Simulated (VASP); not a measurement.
Data:

```
CELL_PARAMETERS angstrom
      5.87648     0.00000     0.00000
      0.00000     5.87648     0.00000
      0.00000     0.00000    20.49133
ATOMIC_POSITIONS crystal
  Au 0.25000 0.25000 0.34791
  Au 0.75000 0.25000 0.34791
  Au 0.25000 0.75000 0.34791
  Au 0.75000 0.75000 0.34791
  Au 0.00000 0.00000 0.44930
  Au 0.50000 0.00000 0.44930
  Au 0.00000 0.50000 0.44930
  Au 0.50000 0.50000 0.44930
  Au 0.25000 0.25000 0.55070
  Au 0.75000 0.25000 0.55070
  Au 0.25000 0.75000 0.55070
  Au 0.75000 0.75000 0.55070
  Au 0.00000 0.00000 0.65209
  Au 0.50000 0.00000 0.65209
  Au 0.00000 0.50000 0.65209
  Au 0.50000 0.50000 0.65209
  F  0.25000 0.00000 0.72403
```

Calculation: PBE GGA, VASP's PBE PAW potentials (set 64) (plane waves; VASP). Settings: PREC = Normal, EDIFF = 1E-5, 400 eV cut-off, 5×5×1 Γ-centred mesh, first-order Methfessel-Paxton smearing of 0.10 eV, potentials Au F.

### Question
The ions are relaxed. Which structure does the run end with?

### Answer

```
CELL_PARAMETERS angstrom
      5.87648     0.00000     0.00000
      0.00000     5.87648     0.00000
      0.00000     0.00000    20.49133
ATOMIC_POSITIONS crystal
  Au 0.25000 0.25178 0.34871
  Au 0.75000 0.24938 0.34805
  Au 0.25000 0.74822 0.34871
  Au 0.75000 0.75062 0.34805
  Au 0.00189 0.00000 0.44847
  Au 0.49811 0.00000 0.44847
  Au 0.99709 0.50000 0.44932
  Au 0.50291 0.50000 0.44932
  Au 0.25000 0.24760 0.55101
  Au 0.75000 0.24583 0.55067
  Au 0.25000 0.75240 0.55101
  Au 0.75000 0.75417 0.55067
  Au 0.98204 0.00000 0.65281
  Au 0.51796 0.00000 0.65281
  Au 0.99924 0.50000 0.64851
  Au 0.50076 0.50000 0.64851
  F  0.25000 0.00000 0.72893
```

### Question
How much energy does the relaxation gain?

### Answer
The energy (σ→0) changes by -17.5 meV/atom, in 12 ionic steps.

The cell is a thin slab with vacuum, built from Au (fcc): (100) face, F adsorbed.
